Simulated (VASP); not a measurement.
# MnF2 with PBE + U: from relaxation to properties, part 10 of 13

Aim: relax MnF2 with PBE + U, compute its properties on that cell and hold them against experiment. The start is a cell from a database of measured crystal structures.

VASP 6.6.1, plane waves and PAW; the level of theory is named at each step.

Still holding for the runs below: The magnetic order is the lowest of the few collinear ones that converged above; longer or canted patterns were not tried.

So far, gap on the k-mesh (eV): step 2 (magnetic order: ferromagnetic) 2.75; step 3 (magnetic order: antiferromagnetic within the cell) 3.86; step 6 (magnetic order: antiferromagnetic, q = (1/2, 1/2, 0)) 3.53; step 8 (full relaxation (PBE + U)) 3.87; step 9 (second relaxation) 3.87. The relaxed cell has a = 4.967, c = 3.353 Å (conventional setting).

### Step 12. Total and projected DOS (PBE + U)

Level of this step: PBE, DFT+U (Mn d 5 eV), spin-polarised from an antiferromagnetic start; plane waves and PAW (Mn_pv, F) (VASP).

Here the states are counted by energy and projected on the atoms. The mesh is finer than in the run before.

Contents of INCAR:

```
SYSTEM = MnF2
PREC = Accurate
ENCUT = 520
EDIFF = 1E-06
NELM = 100
ISMEAR = -5
SIGMA = 0.05
LREAL = .FALSE.
ALGO = Normal
GGA = PE
NBANDS = 46
ISPIN = 2
MAGMOM = 4.702 -4.702 -0.015 0.015 -0.015 0.015
LDAU = .TRUE.
LDAUTYPE = 2
LDAUL = 2 -1
LDAUU = 5 0
LDAUJ = 0 0
LDAUPRINT = 1
LASPH = .TRUE.
LMAXMIX = 4
LORBIT = 11
LWAVE = .FALSE.
LCHARG = .FALSE.
KPAR = 8
NEDOS = 2001
```

Contents of POSCAR:

```
MnF2
1.0
    4.9671837439      0.0000000000      0.0000000000
    0.0000000000      4.9671837439      0.0000000000
    0.0000000000      0.0000000000      3.3528814683
Mn F
2 4
Direct
    0.0000000000      0.0000000000      0.0000000000
    0.5000000000      0.5000000000      0.5000000000
    0.3049592447      0.3049592447      0.0000000000
    0.1950407553      0.8049592447      0.5000000000
    0.6950407553      0.6950407553      0.0000000000
    0.8049592447      0.1950407553      0.5000000000
```

Contents of KPOINTS:

```
Automatic mesh
0
Gamma
7 7 10
0 0 0
```

PAW data sets: Mn_pv and F (PBE family, release 64).

The run is started by

```
$ mpirun -np 8 vasp_std
```

What it wrote:

```text
[... set-up lines as in an earlier step ...]
 entering main loop
       N       E                     dE             d eps       ncg     rms          rms(c)
DAV:   1     0.663156362761E+03    0.66316E+03   -0.29052E+04 11144   0.131E+03
DAV:   2     0.217817086523E+02   -0.64137E+03   -0.59854E+03 11136   0.409E+02
DAV:   3    -0.366646916909E+02   -0.58446E+02   -0.57581E+02 12462   0.136E+02
DAV:   4    -0.376132019676E+02   -0.94851E+00   -0.94705E+00 12140   0.184E+01
DAV:   5    -0.376239281546E+02   -0.10726E-01   -0.10726E-01 11808   0.194E+00    0.197E+01
DAV:   6    -0.362607695347E+02    0.13632E+01   -0.12287E+01 12252   0.276E+01    0.154E+01
DAV:   7    -0.372335782383E+02   -0.97281E+00   -0.16749E+00 11412   0.123E+01    0.916E+00
DAV:   8    -0.365518942685E+02    0.68168E+00   -0.43460E-01 11946   0.765E+00    0.678E+00
DAV:   9    -0.375696386106E+02   -0.10177E+01   -0.12914E-01 11544   0.421E+00    0.656E-01
DAV:  10    -0.375848620074E+02   -0.15223E-01   -0.37824E-02 12192   0.109E+00    0.428E-01
DAV:  11    -0.375852214048E+02   -0.35940E-03   -0.99604E-04 11694   0.274E-01    0.273E-01
DAV:  12    -0.375851785752E+02    0.42830E-04   -0.14863E-03 11454   0.423E-01    0.185E-01
DAV:  13    -0.375854673798E+02   -0.28880E-03   -0.40482E-04 11670   0.119E-01    0.957E-02
DAV:  14    -0.375854358276E+02    0.31552E-04   -0.55190E-05 11970   0.794E-02    0.318E-02
DAV:  15    -0.375854404347E+02   -0.46071E-05   -0.18856E-05 11322   0.278E-02    0.600E-03
DAV:  16    -0.375854411574E+02   -0.72274E-06   -0.12653E-06  9822   0.106E-02
   1 F= -.37585441E+02 E0= -.37585441E+02  d E =0.000000E+00  mag=     0.0000
```

Wall time 31 s (8 MPI ranks of AMD EPYC 9R45, shared host); peak memory 3.6 GiB; 4 min of CPU time.

OUTCAR, selected parts (step 12):

```text
   k-points           NKPTS =     60   k-points in BZ     NKDIM =     60   number of bands    NBANDS=     46

   NELECT =      54.0000    total number of electrons

atom =   1  type =  1  l = 2

 onsite density matrix

spin component  1

  0.9707  0.0000 -0.0167  0.0000  0.0000
  0.0000  0.9659  0.0000 -0.0151  0.0000
 -0.0167  0.0000  0.9607  0.0000  0.0000
  0.0000 -0.0151  0.0000  0.9659  0.0000
  0.0000  0.0000  0.0000  0.0000  0.9509

spin component  2

 occupancies and eigenvectors

  o =  0.0102  v =  0.0000  0.0000  0.0000  0.0000  0.0000 -0.6049  0.0000 -0.7963  0.0000 -0.0000      0.0000  0.0000  0.0000  0.0000  0.0000  0.0000  0.0000  0.0000  0.0000  0.0000
  o =  0.0111  v =  0.0000  0.0000  0.0000  0.0000  0.0000 -0.0000 -0.0000 -0.0000  0.0000  1.0000      0.0000  0.0000  0.0000  0.0000  0.0000  0.0000  0.0000  0.0000  0.0000  0.0000
  o =  0.0126  v =  0.0000  0.0000  0.0000  0.0000  0.0000  0.0000 -0.7071  0.0000 -0.7071 -0.0000      0.0000  0.0000  0.0000  0.0000  0.0000  0.0000  0.0000  0.0000  0.0000  0.0000
  o =  0.0499  v =  0.0000  0.0000  0.0000  0.0000  0.0000  0.0000  0.7071  0.0000 -0.7071  0.0000      0.0000  0.0000  0.0000  0.0000  0.0000  0.0000  0.0000  0.0000  0.0000  0.0000
  o =  0.0540  v =  0.0000  0.0000  0.0000  0.0000  0.0000 -0.7963  0.0000  0.6049  0.0000 -0.0000      0.0000  0.0000  0.0000  0.0000  0.0000  0.0000  0.0000  0.0000  0.0000  0.0000
  o =  0.9483  v = -0.5979 -0.0000 -0.8016  0.0000  0.0000  0.0000  0.0000  0.0000  0.0000  0.0000      0.0000  0.0000  0.0000  0.0000  0.0000  0.0000  0.0000  0.0000  0.0000  0.0000
  o =  0.9508  v =  0.0000  0.7071  0.0000  0.7071  0.0000  0.0000  0.0000  0.0000  0.0000  0.0000      0.0000  0.0000  0.0000  0.0000  0.0000  0.0000  0.0000  0.0000  0.0000  0.0000
  o =  0.9509  v =  0.0000 -0.0000  0.0000 -0.0000  1.0000  0.0000  0.0000  0.0000  0.0000  0.0000      0.0000  0.0000  0.0000  0.0000  0.0000  0.0000  0.0000  0.0000  0.0000  0.0000
  o =  0.9810  v =  0.0000 -0.7071  0.0000  0.7071  0.0000  0.0000  0.0000  0.0000  0.0000  0.0000      0.0000  0.0000  0.0000  0.0000  0.0000  0.0000  0.0000  0.0000  0.0000  0.0000
  o =  0.9831  v = -0.8016 -0.0000  0.5979  0.0000  0.0000  0.0000  0.0000  0.0000  0.0000  0.0000      0.0000  0.0000  0.0000  0.0000  0.0000  0.0000  0.0000  0.0000  0.0000  0.0000

atom =   2  type =  1  l = 2

 onsite density matrix

spin component  1

  0.0379  0.0000  0.0211  0.0000  0.0000
  0.0000  0.0313  0.0000  0.0186  0.0000
  0.0211  0.0000  0.0262  0.0000 -0.0000
  0.0000  0.0186  0.0000  0.0313  0.0000
  0.0000  0.0000 -0.0000  0.0000  0.0111

spin component  2

  0.9707  0.0000  0.0167  0.0000  0.0000
  0.0000  0.9659  0.0000  0.0151  0.0000
  0.0167  0.0000  0.9607  0.0000 -0.0000
  0.0000  0.0151  0.0000  0.9659  0.0000
  0.0000  0.0000 -0.0000  0.0000  0.9509

 occupancies and eigenvectors

  o =  0.0102  v = -0.6049  0.0000  0.7963 -0.0000  0.0000  0.0000  0.0000  0.0000  0.0000  0.0000      0.0000  0.0000  0.0000  0.0000  0.0000  0.0000  0.0000  0.0000  0.0000  0.0000
  o =  0.0111  v =  0.0000 -0.0000 -0.0000 -0.0000  1.0000  0.0000  0.0000  0.0000  0.0000  0.0000      0.0000  0.0000  0.0000  0.0000  0.0000  0.0000  0.0000  0.0000  0.0000  0.0000
  o =  0.0126  v = -0.0000 -0.7071  0.0000  0.7071 -0.0000  0.0000  0.0000  0.0000  0.0000  0.0000      0.0000  0.0000  0.0000  0.0000  0.0000  0.0000  0.0000  0.0000  0.0000  0.0000
  o =  0.0499  v =  0.0000  0.7071  0.0000  0.7071  0.0000  0.0000  0.0000  0.0000  0.0000  0.0000      0.0000  0.0000  0.0000  0.0000  0.0000  0.0000  0.0000  0.0000  0.0000  0.0000
  o =  0.0540  v = -0.7963  0.0000 -0.6049  0.0000  0.0000  0.0000  0.0000  0.0000  0.0000  0.0000      0.0000  0.0000  0.0000  0.0000  0.0000  0.0000  0.0000  0.0000  0.0000  0.0000
  o =  0.9483  v =  0.0000  0.0000  0.0000  0.0000  0.0000 -0.5979  0.0000  0.8016  0.0000  0.0000      0.0000  0.0000  0.0000  0.0000  0.0000  0.0000  0.0000  0.0000  0.0000  0.0000
  o =  0.9508  v =  0.0000  0.0000  0.0000  0.0000  0.0000  0.0000 -0.7071 -0.0000  0.7071  0.0000      0.0000  0.0000  0.0000  0.0000  0.0000  0.0000  0.0000  0.0000  0.0000  0.0000
  o =  0.9509  v =  0.0000  0.0000  0.0000  0.0000  0.0000  0.0000 -0.0000  0.0000  0.0000 -1.0000      0.0000  0.0000  0.0000  0.0000  0.0000  0.0000  0.0000  0.0000  0.0000  0.0000
  o =  0.9810  v =  0.0000  0.0000  0.0000  0.0000  0.0000  0.0000  0.7071 -0.0000  0.7071  0.0000      0.0000  0.0000  0.0000  0.0000  0.0000  0.0000  0.0000  0.0000  0.0000  0.0000
  o =  0.9831  v =  0.0000  0.0000  0.0000  0.0000  0.0000 -0.8016  0.0000 -0.5979  0.0000 -0.0000      0.0000  0.0000  0.0000  0.0000  0.0000  0.0000  0.0000  0.0000  0.0000  0.0000

 E-fermi :   0.5757

 k-point     2 :       0.1429    0.0000    0.0000
  band No.  band energies     occupation
    ...
     23      -1.3017      1.00000
     24      -1.2005      1.00000
     25      -0.8795      1.00000
     26       0.1262      1.00000
     27       0.5278      1.00000
     28       4.6470      0.00000
     29       6.8708      0.00000
     30       7.4427      0.00000
     31       7.5347      0.00000
     32       8.1058      0.00000
    ...

 k-point     3 :       0.2857    0.0000    0.0000
  band No.  band energies     occupation
    ...
     23      -1.3458      1.00000
     24      -1.1725      1.00000
     25      -0.8322      1.00000
     26       0.2574      1.00000
     27       0.5407      1.00000
     28       5.2612      0.00000
     29       6.8897      0.00000
     30       7.4379      0.00000
     31       7.5221      0.00000
     32       7.9728      0.00000
    ...

  Total       -0.0061126     -0.0061126     -0.0565556     -0.0000000      0.0000000      0.0000000
  in kB       -0.1183849     -0.1183849     -1.0953363     -0.0000000      0.0000000      0.0000000
  external PRESSURE =      -0.4440353 kB  Pullay stress =       0.0000000 kB

 POSITION                                       TOTAL-FORCE (eV/Angst)
 -----------------------------------------------------------------------------------
      0.00000      0.00000      0.00000         0.000000      0.000000      0.000000
      2.48359      2.48359      1.67644         0.000000      0.000000      0.000000
      1.51479      1.51479      0.00000        -0.001815     -0.001815      0.000000
      0.96880      3.99838      1.67644         0.001815     -0.001815      0.000000
      3.45240      3.45240      0.00000         0.001815      0.001815      0.000000
      3.99838      0.96880      1.67644        -0.001815      0.001815      0.000000
 -----------------------------------------------------------------------------------
    total drift:                                0.000000      0.000000     -0.000000

  FREE ENERGIE OF THE ION-ELECTRON SYSTEM (eV)
  ---------------------------------------------------
  free  energy   TOTEN  =       -37.5854411574 eV

  energy  without entropy=      -37.5854411574  energy(sigma->0) =      -37.58544116

[... 13 parts as in an earlier step ...]

[... 7 further parts left out ...]
```

Numbers from this step:

```yaml
irreducible_k_points: 60
fermi_energy: 0.5757 eV
pressure: -0.04440 GPa
valence_top_at_k: 0.4286, 0, 0
gap_on_the_k_mesh: 3.865 eV
```

The density of states has structure finer than the step of the table below, so its rows give means over 0.5 eV, whole bins alone (the curve runs from -12.0 to 8.27 eV). Peaks (eV: height): total up -4.60: 6.36, -3.11: 5.93, -2.30: 5.72, 6.89: 7.89; total down -4.60: 5.54, -3.11: 7.42, 6.66: 7.50, 6.89: 8.42; F p up -4.60: 3.10, -3.68: 2.47, -3.11: 4.35, -2.19: 3.79; F p down -4.60: 2.78, -4.14: 2.62, -3.11: 4.60, -2.30: 4.37; Mn d up -1.73: 4.24, 6.66: 6.03, 6.89: 6.54, 7.69: 3.16.

States under -12.0 eV and over 8.3 eV are left out. The density of states by energy, zero at the valence-band top; means over each step; 7 of 10 lines; values in states/eV/cell:

```csv
energy (eV),total up,total down,F p up,F p down,Mn d up,Mn d down,Mn s up
-6.0,0,0,0,0,0,0,0
-5.5,0.110,0.0889,0.0516,0.0504,0.0174,0.0170,0.00542
-5.0,1.64,2.35,1.01,1.07,0.364,0.390,0.0719
-4.5,4.46,3.84,2.12,2.16,0.956,0.965,0.0882
-4.0,3.67,3.12,1.88,1.88,0.598,0.594,0.0358
-3.5,4.18,4.30,2.65,2.64,0.521,0.517,0.0362
-3.0,4.14,4.45,2.83,2.86,0.487,0.492,0.0107
-2.5,4.06,4.08,2.90,2.98,0.271,0.275,0.00611
-2.0,3.39,3.42,1.56,1.45,1.45,1.45,0.00816
-1.5,3.96,3.86,1.13,1.04,2.65,2.44,0.00360
-1.0,0.583,0.911,0.227,0.243,0.417,0.454,0.00124
-0.5,2.17,2.55,0.703,0.727,1.43,1.47,0.00647
0.0,1.62,1.04,0.496,0.451,0.812,0.746,6.4e-4
0.5,0,0,0,0,0,0,0
1.0,0,0,0,0,0,0,0
1.5,0,0,0,0,0,0,0
2.0,0,0,0,0,0,0,0
2.5,0,0,0,0,0,0,0
3.0,0,0,0,0,0,0,0
3.5,0,0,0,0,0,0,0
4.0,0.0217,0.0223,7.9e-4,8.0e-4,7.1e-5,7.1e-5,0.00505
4.5,0.0942,0.0965,0.00626,0.00626,8.5e-4,8.5e-4,0.0207
5.0,0.163,0.167,0.0150,0.0150,0.00400,0.00400,0.0338
5.5,0.277,0.296,0.0305,0.0305,0.0185,0.0186,0.0550
6.0,0.510,0.426,0.0436,0.0439,0.113,0.111,0.0713
6.5,3.13,3.13,0.133,0.125,2.41,2.27,0.0751
7.0,4.06,3.86,0.152,0.150,3.08,3.07,0.0738
7.5,2.65,3.06,0.172,0.172,2.19,2.20,0.0535
8.0,1.12,1.25,0.141,0.141,0.565,0.567,0.0865
```

The gap on this mesh is 3.87 eV. In the top eV of the valence band the largest shares in the PAW spheres are Mn d 60 % and F p 32 %. The rest lies in smaller channels or between the spheres.

(Part 10 of 13 ends here.)

[Lines on the potential files, build, host, timing and source positions are cut from VASP's logs without a mark.]

[Logs are printed without paths, hosts, clocks, repeated set-up lines and the standing remarks that a program may print on its own settings, such as how far it seeks lower states.]

[Hosts, paths, dates, database ids (printed as entryN), source tags and the programs' standing remarks are cut or masked in the printed files.]

[A measured line is paired with the nearest computed mode of its activity, which favours agreement.]

[In band tables of VASP the shares of atoms and orbitals are scaled to a sum of 1 inside the atoms' spheres.]
